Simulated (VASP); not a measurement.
Level of theory: PBE GGA, VASP's PBE PAW potentials (set 64) (plane waves; VASP).

Input for VASP

**POSCAR**
```
Ag2O
1
    4.8435200000     0.0000000000     0.0000000000
    0.0000000000     4.8435200000     0.0000000000
    0.0000000000     0.0000000000     4.8435200000
Ag O
4 2
Direct
  0.7500000000   0.2500000000   0.7500000000
  0.2500000000   0.7500000000   0.7500000000
  0.7500000000   0.7500000000   0.2500000000
  0.2500000000   0.2500000000   0.2500000000
  0.0000000000   0.0000000000   0.0000000000
  0.5000000000   0.5000000000   0.5000000000
```

INCAR:
```
LCHARG = F
LMAXMIX = 4   ! l cut-off of mixed one-centre charges
ISIF = 2   ! forces and stress, cell fixed
ALGO = Normal   ! blocked Davidson
NELM = 100
ISMEAR = -1   ! Fermi-Dirac
GGA = PE   ! PBE
ENCUT = 400   ! plane-wave cut-off (eV)
EDIFF = 1E-6   ! SCF stop (eV)
LWAVE = F
PREC = Accurate
LASPH = T   ! aspherical one-centre terms
SIGMA = 0.05
LREAL = F   ! projection in real space or not
SYSTEM = Ag2O
```

**KPOINTS**
```
kpoints
0
Gamma
1 1 1
```

POTCAR, in this order: Ag O (PBE.64 set). Program: vasp_std.

Output

**OSZICAR**
```
       N       E                     dE             d eps       ncg     rms          rms(c)
DAV:   1     0.346876328623E+03    0.34688E+03   -0.25174E+04    66   0.132E+03
DAV:   2    -0.508449655171E+01   -0.35196E+03   -0.34008E+03    74   0.325E+02
DAV:   3    -0.233477846583E+02   -0.18263E+02   -0.18126E+02    76   0.776E+01
DAV:   4    -0.235366157552E+02   -0.18883E+00   -0.18869E+00    76   0.816E+00
DAV:   5    -0.235391142482E+02   -0.24985E-02   -0.24984E-02    75   0.864E-01    0.226E+01
DAV:   6    -0.185516012815E+02    0.49875E+01   -0.34756E+01    74   0.334E+01    0.140E+01
DAV:   7    -0.181177216925E+02    0.43388E+00   -0.31788E+00    66   0.114E+01    0.931E+00
DAV:   8    -0.180622585173E+02    0.55463E-01   -0.81206E-01    66   0.515E+00    0.248E+00
DAV:   9    -0.180200272959E+02    0.42231E-01   -0.11178E-01    67   0.172E+00    0.840E-01
DAV:  10    -0.180183260302E+02    0.17013E-02   -0.31943E-02    74   0.904E-01    0.305E-01
DAV:  11    -0.180181219943E+02    0.20404E-03   -0.88728E-04    84   0.163E-01    0.176E-01
DAV:  12    -0.180180127260E+02    0.10927E-03   -0.40045E-04    74   0.110E-01    0.221E-02
DAV:  13    -0.180180082032E+02    0.45228E-05   -0.14635E-05    76   0.187E-02    0.592E-03
DAV:  14    -0.180180083251E+02   -0.12198E-06   -0.12131E-06    43   0.641E-03
   1 F= -.18018008E+02 E0= -.17914593E+02  d E =-.206830E+00
```

### OUTCAR
```
------------------------ aborting loop because EDIFF is reached ----------------------------------------
  FORCE on cell =-STRESS in cart. coord.  units (eV):
  Direction    XX          YY          ZZ          XY          YZ          ZX
  --------------------------------------------------------------------------------------
  Total        6.7257564      6.7257564      6.7257564      0.0000000      0.0000000      0.0000000
  in kB       94.8349504     94.8349504     94.8349504      0.0000000      0.0000000      0.0000000
  external PRESSURE =      94.8349504 kB  Pullay stress =       0.0000000 kB
  volume of cell :      113.63
      direct lattice vectors                 reciprocal lattice vectors
     4.843520000  0.000000000  0.000000000     0.206461416  0.000000000  0.000000000
     0.000000000  4.843520000  0.000000000     0.000000000  0.206461416  0.000000000
     0.000000000  0.000000000  4.843520000     0.000000000  0.000000000  0.206461416
  FREE ENERGIE OF THE ION-ELECTRON SYSTEM (eV)
  ---------------------------------------------------
  free  energy   TOTEN  =       -18.0180083251 eV

  energy  without entropy=      -17.8111782713  energy(sigma->0) =      -17.91459330
```
(Selected blocks of OUTCAR.)

At this cut-off the stress carries a Pulay error, which pulls relaxed volumes low.

The structure is a typed Ag2O crystal. The cell was not relaxed at this level. The k-mesh is coarse (spacing up to 1.30 per Å, 2π included), so the numbers may not be converged in it. The run is one of a series of settings (KPOINTS 1×1×1 Γ-centred mesh against the base run), some of them coarse on purpose.
